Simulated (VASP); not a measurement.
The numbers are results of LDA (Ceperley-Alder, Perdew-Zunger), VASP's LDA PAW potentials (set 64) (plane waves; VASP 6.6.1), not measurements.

VASP ran on this input.

File POSCAR:
```
TlCl
3.6953270
  1.0000000685   0.0000000000   0.0000000000
  0.0000000000   1.0000000685   0.0000000000
  0.0000000000   0.0000000000   1.0000000685
Tl Cl
1 1
Cart
  0.0000000000   0.0000000000   0.0000000000
  0.5000000343   0.5000000343   0.5000000343
```

**INCAR**
```
# general
SYSTEM  = TlCl
PREC    = Accurate
ENCUT   = 400
LREAL   = .FALSE.   # projection in real space or not
LASPH   = .TRUE.

# electronic loop
EDIFF   = 1E-7
NELM    = 100
ALGO    = Normal   # blocked Davidson
LMAXMIX = 4

# smearing
ISMEAR  = -5

# ions
ISIF    = 2   # forces and stress, cell fixed

# output
LWAVE   = .FALSE.
LCHARG  = .TRUE.
LORBIT  = 11
NEDOS   = 601   # DOS grid
```

### KPOINTS
```
Automatic mesh
0
Gamma
8 8 8
0 0 0
```

POTCAR, in this order: Tl_d Cl (LDA.64 set). Program: vasp_std.

Output

OSZICAR:
```
       N       E                     dE             d eps       ncg     rms          rms(c)
DAV:   1     0.838395336565E+02    0.83840E+02   -0.90560E+03  1060   0.103E+03
DAV:   2    -0.436055758735E+01   -0.88200E+02   -0.85685E+02  1238   0.232E+02
DAV:   3    -0.727906647787E+01   -0.29185E+01   -0.29135E+01  1034   0.395E+01
DAV:   4    -0.729993304291E+01   -0.20867E-01   -0.20866E-01  1232   0.401E+00
DAV:   5    -0.730020502937E+01   -0.27199E-03   -0.27199E-03  1088   0.425E-01    0.401E+00
DAV:   6    -0.703077659564E+01    0.26943E+00   -0.56789E-01  1082   0.485E+00    0.261E+00
DAV:   7    -0.701075902194E+01    0.20018E-01   -0.89538E-02  1040   0.173E+00    0.141E+00
DAV:   8    -0.700693023906E+01    0.38288E-02   -0.13244E-02  1064   0.904E-01    0.192E-01
DAV:   9    -0.700666311191E+01    0.26713E-03   -0.10541E-03  1100   0.223E-01    0.676E-02
DAV:  10    -0.700668704459E+01   -0.23933E-04   -0.15960E-04  1076   0.804E-02    0.242E-02
DAV:  11    -0.700668333196E+01    0.37126E-05   -0.13575E-05  1046   0.296E-02    0.134E-02
DAV:  12    -0.700668332162E+01    0.10339E-07   -0.20979E-06  1040   0.108E-02    0.513E-03
DAV:  13    -0.700668331472E+01    0.68967E-08   -0.14185E-07   664   0.272E-03
   1 F= -.70066833E+01 E0= -.70066833E+01  d E =0.000000E+00
```

OUTCAR:
```
------------------------ aborting loop because EDIFF is reached ----------------------------------------
  FORCE on cell =-STRESS in cart. coord.  units (eV):
  Direction    XX          YY          ZZ          XY          YZ          ZX
  --------------------------------------------------------------------------------------
  Total       -0.0189523     -0.0189523     -0.0189523      0.0000000      0.0000000      0.0000000
  in kB       -0.6017468     -0.6017468     -0.6017468      0.0000000      0.0000000      0.0000000
  external PRESSURE =      -0.6017468 kB  Pullay stress =       0.0000000 kB
  volume of cell :       50.46
      direct lattice vectors                 reciprocal lattice vectors
     3.695327253  0.000000000  0.000000000     0.270612027  0.000000000  0.000000000
     0.000000000  3.695327253  0.000000000     0.000000000  0.270612027  0.000000000
     0.000000000  0.000000000  3.695327253     0.000000000  0.000000000  0.270612027
  FREE ENERGIE OF THE ION-ELECTRON SYSTEM (eV)
  ---------------------------------------------------
  free  energy   TOTEN  =        -7.0066833147 eV

  energy  without entropy=       -7.0066833147  energy(sigma->0) =       -7.00668331

 total charge

# of ion       s       p       d       tot
------------------------------------------
    1        1.307   0.157   9.662  11.125
    2        1.603   3.468   0.000   5.070
--------------------------------------------------
tot          2.910   3.624   9.662  16.196
```
(Selected blocks of OUTCAR.)

The compound is TlCl in the CsCl type structure. It was relaxed first, which changed the volume by -11 %.
